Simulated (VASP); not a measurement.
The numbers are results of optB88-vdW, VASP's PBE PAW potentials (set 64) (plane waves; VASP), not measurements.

VASP input:

### POSCAR
```
Tb
1
    1.7947726852    -3.1086370291    -0.0000000000
    1.7947726852     3.1086370291     0.0000000000
   -0.0000000000    -0.0000000000     5.6099145101
Tb
2
Direct
  0.3333330000   0.6666670000   0.2500000000
  0.6666670000   0.3333330000   0.7500000000
```

**INCAR**
```
LWAVE = .False.
LREAL = .False.   ! projection in real space or not
ENCUT = 520   ! plane-wave cut-off (eV)
LMAXMIX = 6   ! l cut-off of mixed one-centre charges
AGGAC = 0.0
LASPH = .True.
LUSE_VDW = .True.
ISMEAR = 0   ! Gaussian
LCHARG = .False.
LORBIT = 11   ! lm-projected
GGA = BO
PREC = Accurate
EDIFF = 1E-7   ! SCF stop (eV)
SIGMA = 0.05
PARAM1 = 0.1833333333
PARAM2 = 0.22
SYSTEM = Tb
ICHARG = 11   ! fixed density
NELM = 100   ! most electronic steps
ALGO = Normal   ! blocked Davidson
```

KPOINTS:
```
k-points along high-symmetry lines
10
Line-mode
Reciprocal
  0.000000   0.000000   0.000000 ! GAMMA
  0.000000   0.500000   0.000000 ! M

  0.000000   0.500000   0.000000 ! M
 -0.333333   0.666667   0.000000 ! K

 -0.333333   0.666667   0.000000 ! K
  0.000000   0.000000   0.000000 ! GAMMA

  0.000000   0.000000   0.000000 ! GAMMA
  0.000000   0.000000   0.500000 ! A

  0.000000   0.000000   0.500000 ! A
  0.000000   0.500000   0.500000 ! L

  0.000000   0.500000   0.500000 ! L
 -0.333333   0.666667   0.500000 ! H

 -0.333333   0.666667   0.500000 ! H
  0.000000   0.000000   0.500000 ! A

  0.000000   0.500000   0.500000 ! L
  0.000000   0.500000   0.000000 ! M

 -0.333333   0.666667   0.500000 ! H
 -0.333333   0.666667   0.000000 ! K
```

POTCAR, in this order: Tb_3 (PBE.64 set). Program: vasp_std. Read from the step before: CHGCAR.

What VASP printed:

File OSZICAR:
```
       N       E                     dE             d eps       ncg     rms          rms(c)
DAV:   1     0.488043832630E+02    0.48804E+02   -0.89995E+03  2348   0.124E+03
DAV:   2    -0.176474975820E+01   -0.50569E+02   -0.49270E+02  2445   0.258E+02
DAV:   3    -0.406205620017E+01   -0.22973E+01   -0.21120E+01  3164   0.318E+01
DAV:   4    -0.411446188370E+01   -0.52406E-01   -0.51576E-01  2725   0.479E+00
DAV:   5    -0.411602467370E+01   -0.15628E-02   -0.15614E-02  3296   0.638E-01
DAV:   6    -0.411605063383E+01   -0.25960E-04   -0.25958E-04  2900   0.732E-02
DAV:   7    -0.411605161899E+01   -0.98516E-06   -0.98564E-06  3303   0.114E-02
DAV:   8    -0.411605165780E+01   -0.38810E-07   -0.38529E-07  2450   0.195E-03
   1 F= -.41160517E+01 E0= -.41139548E+01  d E =-.419364E-02
```

### OUTCAR
```
 val. band max:        3.3200624161   @ k =  -0.1481   0.5741   0.0000

 cond. band min:       3.3381237905   @ k =   0.0000   0.5000   0.4444



 k-point     1 :       0.0000    0.0000    0.0000
  band No.  band energies     occupation
      1     -19.7339      2.00000
      2     -19.0689      2.00000
      3     -19.0689      2.00000
      4     -18.9408      2.00000
      5     -18.9408      2.00000
      6     -18.8844      2.00000
      7      -1.6607      2.00000
      8       1.1031      2.00000
      9       4.8961      0.00000
     10       4.9808      0.00000
     11       4.9808      0.00000
     12       5.3779      0.00000
     13       5.7042      0.00000

 k-point     2 :       0.0000    0.0556    0.0000
  band No.  band energies     occupation
      1     -19.7262      2.00000
      2     -19.0849      2.00000
      3     -19.0744      2.00000
      4     -18.9579      2.00000
      5     -18.9427      2.00000
      6     -18.8881      2.00000
      7      -1.5836      2.00000
      8       1.1772      2.00000
      9       4.7674      0.00000
     10       4.7743      0.00000
     11       5.0532      0.00000
     12       5.5386      0.00000
     13       5.6246      0.00000

 k-point     3 :       0.0000    0.1111    0.0000
  band No.  band energies     occupation
      1     -19.7036      2.00000
      2     -19.1310      2.00000
      3     -19.0900      2.00000
      4     -19.0064      2.00000
      5     -18.9485      2.00000
      6     -18.8994      2.00000
      7      -1.3580      2.00000
      8       1.3887      2.00000
      9       4.3928      0.00000
     10       4.4445      0.00000
     11       5.2689      0.00000
     12       5.3844      0.00000
     13       5.8346      0.00000

 k-point     4 :       0.0000    0.1667    0.0000
  band No.  band energies     occupation
      1     -19.6673      2.00000
      2     -19.2017      2.00000
      3     -19.1132      2.00000
      4     -19.0789      2.00000
...
```

The 4f electrons are frozen in the core of the lanthanide potential, so 4f levels and their magnetism are missing, and the run isn't spin-polarised. Tb is a metal: the number of filled bands changes along the path, so the printed band edges are only the highest filled and lowest empty levels at the sampled k-points, not the edges of a gap. The density is held fixed in this step, so its total energy and stress have no physical meaning.

The compound is Tb in the hcp structure. It was relaxed first.
